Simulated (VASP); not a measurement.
Method: PBE GGA, VASP's PBE PAW potentials (set 64) (plane waves; VASP 6.6.1).

VASP input:

### POSCAR
```
NSi63
1
   10.9370747000     0.0000000000     0.0000000000
    0.0000000000    10.9370747000     0.0000000000
    0.0000000000     0.0000000000    10.9370747000
Si N
63 1
Direct
  0.4999059104   0.9998792580   0.9990506137
  0.6242834681   0.1277854696   0.1287491052
  0.7496227004   0.2501003589   0.9997641500
  0.8719568879   0.3754349622   0.1287062183
  0.7495184730   0.0004560987   0.2493524571
  0.8716785688   0.1280141216   0.3763406305
  0.9999249286   0.9998882125   0.9990476115
  0.1250494471   0.1248831032   0.1257563723
  0.2500861809   0.2499439349   0.9981677713
  0.3745951416   0.3745140808   0.1261412622
  0.4999266019   0.4998258026   0.9989678170
  0.6252676275   0.6250299691   0.1263925563
  0.7496765581   0.7495377707   0.9984089547
  0.8748842283   0.8748263429   0.1258021548
  0.2501653666   0.9990875602   0.2492941918
  0.3747458341   0.1251891306   0.3756784573
  0.4996612073   0.2561051629   0.2552485573
  0.6077578570   0.3917863452   0.3922314024
  0.7436163454   0.4998655710   0.2554034511
  0.8745136790   0.6249859463   0.3757733711
  0.4999220176   0.9996869631   0.4987218404
  0.6252838725   0.1251098244   0.6261770972
  0.7432280846   0.2563515052   0.4995001442
  0.8745293149   0.3745575830   0.6260926842
  0.7498954769   0.9989830903   0.7489576509
  0.8748893444   0.1250141657   0.8756880553
  0.9998751527   0.4997490547   0.9990712185
  0.1278834819   0.6242154024   0.1287496900
  0.2502647899   0.7494470581   0.9996605405
  0.3755373497   0.8718320280   0.1286926874
  0.9991307987   0.2500563905   0.2492069364
  0.1253644952   0.3745244932   0.3756288894
  0.2562074512   0.4996320369   0.2552793205
  0.3918925508   0.6077042216   0.3923372397
  0.4999739291   0.7434070303   0.2553268172
  0.6251869787   0.8742350178   0.3757090089
  0.9998389377   0.9999301122   0.4995771300
  0.1279606831   0.1276771455   0.6247004519
  0.2558413920   0.2556789637   0.4990393630
  0.3915969549   0.3915663345   0.6083677118
  0.6081284808   0.6081317782   0.6084220152
  0.7440812673   0.7438656387   0.4991730859
  0.8722174988   0.8718919715   0.6247911900
  0.2501510466   0.0004681274   0.7487465382
  0.3758335439   0.1280439352   0.8724258300
  0.5006620706   0.2561482830   0.7425971524
  0.6250963378   0.3747343972   0.8753508883
  0.7436217721   0.4991644457   0.7427017158
  0.8717717613   0.6240098296   0.8725890122
  0.0004627337   0.7495034651   0.2493773491
  0.1279081763   0.8717463093   0.3762860334
  0.0000076409   0.4998130447   0.4987554713
  0.1255266236   0.6250457036   0.6262498246
  0.2563271953   0.7432721385   0.4993114978
  0.3747448296   0.8742247912   0.6261151223
  0.0007253505   0.2499387790   0.7487857824
  0.1280776121   0.3755928374   0.8726310097
  0.2561870848   0.5002997199   0.7428834788
  0.3749547057   0.6248846681   0.8752473670
  0.4994264095   0.7435942690   0.7428816608
  0.6241893787   0.8716772913   0.8727404892
  0.9993176914   0.7496615009   0.7489230213
  0.1251353148   0.8747662725   0.8757488678
  0.4995614056   0.5000451798   0.4981190136
```

**INCAR**
```
SYSTEM = NSi63
PREC = Normal
ENCUT = 400
EDIFF = 1E-6
NELM = 100
ALGO = Fast
LREAL = Auto
LASPH = .TRUE.
ISMEAR = 0
SIGMA = 0.05
GGA = PE
LWAVE = .TRUE.
LCHARG = .FALSE.
NELMIN = 4
ISYM = 0
NELECT = 255.0
ISPIN = 2
NUPDOWN = 1
MAGMOM = 64*0.0156
LORBIT = 11
LHYPERFINE = .TRUE.
```

File KPOINTS:
```
Automatic
0
gamma
  1 1 1
```

POTCAR, in this order: Si N (PBE.64 set). Program: vasp_gam. Read from the step before: WAVECAR.

Output of the run:

OSZICAR:
```
       N       E                     dE             d eps       ncg     rms          rms(c)
DAV:   1    -0.353477218354E+03   -0.35348E+03   -0.11153E-05   816   0.766E-03    0.336E-03
RMM:   2    -0.353477217994E+03    0.36068E-06   -0.21539E-06   435   0.279E-03    0.133E-03
RMM:   3    -0.353477217976E+03    0.18150E-07   -0.77293E-07   408   0.147E-03    0.757E-04
RMM:   4    -0.353477217972E+03    0.37253E-08   -0.16192E-07   292   0.776E-04
   1 F= -.35347722E+03 E0= -.35345532E+03  d E =-.437935E-01  mag=     1.0000
```

OUTCAR:
```
------------------------ aborting loop because EDIFF is reached ----------------------------------------
  FORCE on cell =-STRESS in cart. coord.  units (eV):
  Direction    XX          YY          ZZ          XY          YZ          ZX
  --------------------------------------------------------------------------------------
  Total      -29.2265406    -29.2416947    -26.4741592     -6.3402156     -0.1658601     -0.0600027
  in kB      -35.7918758    -35.8104342    -32.4212103     -7.7644567     -0.2031182     -0.0734815
  external PRESSURE =     -34.6745068 kB  Pullay stress =       0.0000000 kB
  volume of cell :     1308.29
      direct lattice vectors                 reciprocal lattice vectors
    10.937074700  0.000000000  0.000000000     0.091432127  0.000000000  0.000000000
     0.000000000 10.937074700  0.000000000     0.000000000  0.091432127  0.000000000
     0.000000000  0.000000000 10.937074700     0.000000000  0.000000000  0.091432127
 POSITION                                       TOTAL-FORCE (eV/Angst)
 -----------------------------------------------------------------------------------
      5.46751     10.93575     10.92669        -0.002940     -0.002775      0.001852
      6.82783      1.39760      1.40814         0.005131     -0.000474     -0.000073
      8.19868      2.73537     10.93450        -0.001043     -0.003152     -0.002040
      9.53666      4.10616      1.40767         0.000847     -0.000866      0.000234
      8.19754      0.00499      2.72719         0.005263     -0.004006      0.001066
      9.53361      1.40010      4.11607         0.002764     -0.001781     -0.009939
     10.93625     10.93585     10.92666        -0.000323     -0.008081      0.004059
      1.36768      1.36586      1.37541        -0.009562     -0.009451     -0.012854
      2.73521      2.73366     10.91704         0.002017     -0.000316      0.003061
      4.09698      4.09609      1.37962        -0.001218     -0.000032      0.004086
      5.46773      5.46663     10.92579         0.001157     -0.004859      0.007236
      6.83860      6.83600      1.38236         0.002562      0.006357      0.005173
      8.19927      8.19775     10.91967         0.000362     -0.004659     -0.000061
      9.56867      9.56804      1.37591         0.006872      0.007033     -0.015904
      2.73608     10.92710      2.72655        -0.003308     -0.002357     -0.000043
      4.09862      1.36920      4.10882        -0.002687      0.007834     -0.001819
      5.46483      2.80104      2.79167         0.001972     -0.008472     -0.003350
      6.64709      4.28500      4.28986         0.006485     -0.000198     -0.008179
      8.13299      5.46707      2.79337         0.003793     -0.004431     -0.001028
      9.56462      6.83552      4.10986        -0.003015      0.006007     -0.002434
      5.46768     10.93365      5.45456         0.000141      0.003221      0.005601
      6.83878      1.36834      6.84855         0.007013      0.009232     -0.002336
      8.12874      2.80374      5.46307         0.009674     -0.010346     -0.013168
      9.56479      4.09656      6.84762        -0.004911     -0.006154     -0.002926
      8.20166     10.92595      8.19141         0.003910     -0.004083      0.002741
      9.56873      1.36729      9.57747         0.009786     -0.007963      0.007804
     10.93571      5.46579     10.92692        -0.001388      0.007829      0.002005
      1.39867      6.82709      1.40814        -0.000315      0.001626     -0.002303
      2.73716      8.19676     10.93336        -0.006919      0.004037      0.006237
      4.10728      9.53529      1.40752         0.001952      0.002213      0.000474
     10.92757      2.73489      2.72559         0.004377     -0.004412      0.007432
      1.37112      4.09620      4.10828         0.007140      0.000644     -0.001090
      2.80216      5.46451      2.79201        -0.012773     -0.001826     -0.006355
      4.28616      6.64651      4.29102        -0.007612      0.013172     -0.018646
      5.46825      8.13070      2.79253        -0.000647      0.008745      0.000729
      6.83772      9.56157      4.10916         0.004911      0.001648     -0.003196
     10.93531     10.93631      5.46391        -0.000433     -0.002621     -0.001585
      1.39952      1.39641      6.83240        -0.006720     -0.004223      0.005590
      2.79816      2.79638      5.45803        -0.013903     -0.013556      0.009351
      4.28293      4.28259      6.65376        -0.009366     -0.011573      0.002818
      6.65115      6.65118      6.65436         0.018418      0.014583      0.008436
      8.13807      8.13571      5.45949         0.008222      0.012638      0.009971
      9.53951      9.53595      6.83339         0.003666      0.006399      0.001398
      2.73592      0.00512      8.18910        -0.005527     -0.000283      0.008862
      4.11052      1.40043      9.54179        -0.001282      0.001992     -0.001095
      5.47578      2.80151      8.12184        -0.006472     -0.011600      0.013618
      6.83673      4.09850      9.57378        -0.002621      0.003629     -0.009665
      8.13305      5.45940      8.12298         0.008540     -0.000709      0.012213
      9.53463      6.82484      9.54357        -0.003408      0.002046     -0.002329
      0.00506      8.19738      2.72746         0.000107      0.002330     -0.004937
      1.39894      9.53435      4.11547         0.004069      0.002050     -0.002015
      0.00008      5.46649      5.45493        -0.002717     -0.003928      0.005790
      1.37289      6.83617      6.84934         0.003655      0.011234     -0.002356
      2.80347      8.12922      5.46101        -0.003609      0.003444     -0.001107
      4.09861      9.56146      6.84787        -0.011438      0.001390     -0.004887
      0.00793      2.73360      8.18953        -0.004357     -0.007056      0.005426
      1.40079      4.10789      9.54403         0.001263      0.001616     -0.003552
      2.80194      5.47182      8.12497        -0.004230      0.000087      0.000182
      4.10091      6.83441      9.57265         0.000139      0.003139     -0.002754
      5.46226      8.13275      8.12495        -0.004467      0.003485      0.000769
      6.82681      9.53360      9.54523         0.001244     -0.001149     -0.004783
     10.92961      8.19910      8.19103        -0.005261      0.002370      0.011280
      1.36861      9.56738      9.57813        -0.007227      0.011585      0.004959
      5.46374      5.46903      5.44796         0.014246     -0.016221     -0.011647
 -----------------------------------------------------------------------------------
    total drift:                                0.008792      0.012829      0.032164
  FREE ENERGIE OF THE ION-ELECTRON SYSTEM (eV)
  ---------------------------------------------------
  free  energy   TOTEN  =      -353.4772179719 eV

  energy  without entropy=     -353.4334244260  energy(sigma->0) =     -353.45532120

 total charge

# of ion       s       p       d       tot
------------------------------------------
    1        0.749   0.900   0.000   1.649
    2        0.742   0.916   0.000   1.658
    3        0.739   0.933   0.000   1.672
    4        0.742   0.916   0.000   1.658
    5        0.738   0.934   0.000   1.672
    6        0.742   0.913   0.000   1.655
    7        0.739   0.934   0.000   1.673
    8        0.739   0.930   0.000   1.669
    9        0.738   0.934   0.000   1.672
   10        0.741   0.934   0.000   1.675
   11        0.740   0.930   0.000   1.670
   12        0.741   0.934   0.000   1.675
   13        0.738   0.933   0.000   1.672
   14        0.739   0.930   0.000   1.669
   15        0.738   0.934   0.000   1.672
   16        0.740   0.934   0.000   1.675
   17        0.739   0.919   0.000   1.658
   18        0.734   0.837   0.000   1.571
   19        0.739   0.918   0.000   1.658
   20        0.740   0.934   0.000   1.675
...
```
(Selected blocks of OUTCAR.)

At this cut-off the stress carries a Pulay error, which pulls relaxed volumes low. The cell is charged, with a uniform compensating background, so its total energy and pressure depend on the zero chosen for the average potential: the large negative pressure is no measure of the strain around the defect.  The supercell is sampled at Γ alone, which is coarse: total energies, pressure and levels can be off, energies of defects by several tenths of an eV.

The cell is a supercell with a defect, built from Si (diamond): N_Si, charge +2. The charge is set by the electron count alone. The smearing leaves several close-lying levels partly filled, so this is not a clean +2 state of the defect with whole occupations.
